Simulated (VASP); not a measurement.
These are PBEsol GGA, VASP's PBE PAW potentials (set 64) (plane waves; VASP) values and carry that method's errors. For the first row: Run with 400 eV cut-off, 8×8×8 Γ-centred mesh, tetrahedra with Blöchl corrections, potentials Al Sb.

| system | energy (eV/atom) |
|---|---|
| AlSb (zinc blende) | -4.4335 |
| Al (fcc) | -4.0930 |
| Sb (a7) | -4.5604 |

The references are the elements' solids at the same level; no temperature or zero-point terms are added.     Spin-orbit coupling is left out.

What is the formation energy per atom of AlSb?

The references average (1×(-4.0930) + 1×(-4.5604))/2 = -4.3267 eV, so the formation energy is -4.4335 − (-4.3267) = -0.107 eV/atom.
